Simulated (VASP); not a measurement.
C (graphite) is relaxed at rising pressure, each step from the one before. Symmetry mostly holds the structure type, and other phases were not tried. The mesh follows the cell, and a change of mesh leaves a small step in the series.

Data:

```cif
data_C4
_chemical_formula_sum 'C4'
_space_group_name_H-M_alt 'P 1'
_space_group_IT_number 1
_cell_length_a 2.45636
_cell_length_b 2.45636
_cell_length_c 6.95763
_cell_angle_alpha 90.000
_cell_angle_beta 90.000
_cell_angle_gamma 120.000
loop_
_space_group_symop_operation_xyz
  'x, y, z'
loop_
_atom_site_label
_atom_site_type_symbol
_atom_site_fract_x
_atom_site_fract_y
_atom_site_fract_z
_atom_site_occupancy
C1 C 0.00000 0.00000 0.25000 1
C2 C 0.00000 0.00000 0.75000 1
C3 C 0.33333 0.66667 0.25000 1
C4 C 0.66667 0.33333 0.75000 1
```

The numbers are results of r2SCAN meta-GGA, VASP's PBE PAW potentials (set 64) (plane waves; VASP), not measurements. Run with 620 eV cut-off, 10×10×3 Γ-centred mesh, Gaussian smearing of 0.050 eV (at 45 GPa, first-order Methfessel–Paxton smearing of 0.1 eV), potentials C. No dispersion correction was added, though dispersion matters for the binding between graphite's layers.

| P (GPa) | V (Å³/atom) | H − H(0) (eV/atom) | space group | k-mesh |
|---|---|---|---|---|
| 0 | 9.09 | 0.000 | P6_3/mmc | 10×10×3 |
| 5 | 8.18 | 0.269 | P6_3/mmc | 10×10×4 |
| 10 | 7.71 | 0.519 | P6_3/mmc | 10×10×4 |
| 20 | 7.19 | 0.984 | P6_3/mmc | 10×10×4 |
| 30 | 6.82 | 1.422 | P6_3/mmc | 10×10×4 |
| 45 | 6.41 | 2.038 | P6_3/mmc | 15×15×6 |

Pressures at which the relaxation failed are left out.

The compound is C in the graphite structure.
